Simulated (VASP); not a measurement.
**YCl3: single point with PBE+D3(BJ)**

The system is YCl3, a slab with vacuum.

```xyz
8
Lattice="7.0815 0.0000 0.0000 -3.5407 6.1328 0.0000 0.0000 0.0000 32.0000" Properties=species:S:1:pos:R:3 pbc="T T T"
Y     0.0000    4.0885   16.0000
Y     3.5407    2.0443   16.0000
Cl    2.5493    0.0000   17.6543
Cl   -1.2747    2.2078   17.6543
Cl    2.2661    3.9250   17.6543
Cl    4.5322    0.0000   14.3457
Cl   -2.2661    3.9250   14.3457
Cl    1.2747    2.2078   14.3457
```

The cell was built by a generator and needn't be a form met in nature.

- Program: VASP 6.6.1
- Task: single point
- Functional: PBE
- Dispersion: D3(BJ)
- Potentials or basis: VASP PAW PBE potentials, release 64 (Y_sv, Cl)
- Cutoff: 520 eV
- k mesh: 3 × 3 × 1
- Occupations: gaussian, width 0.1 eV
- Spin: no spin polarisation
- Dipole correction: yes
- Further INCAR settings: ALGO = Fast; EDIFF = 1e-07; NBANDS = 42

```yaml
Largest_force: 1.313 eV/Å
Band_gap_on_the_k_mesh: 4.45 eV, indirect (least direct gap 4.47 eV)
Dispersion_energy_per_atom: -0.116 eV
```

Forces on the atoms (eV/Å):
```
Y    0.000  0.000  0.000
Y    0.000  0.000  0.000
Cl   0.620  0.000 -1.157
Cl  -0.310  0.537 -1.157
Cl  -0.310 -0.537 -1.157
Cl  -0.620  0.000  1.157
Cl   0.310 -0.537  1.157
Cl   0.310  0.537  1.157
```

Levels at points of the mesh, in eV from the valence-band top:
```tsv
k point	band 30	band 31	band 32	band 33	band 34	band 35
(0.00, 0.00, 0.00)	-0.04	-0.02	-0.02	4.78	4.89	4.89
```

Wall time 8.4 min on 1 thread of Intel(R) Xeon(R) 6975P-C (Granite Rapids), with other jobs on the host, peak memory 1.2 GiB.

As with any semilocal functional, this PBE gap is likely too small.
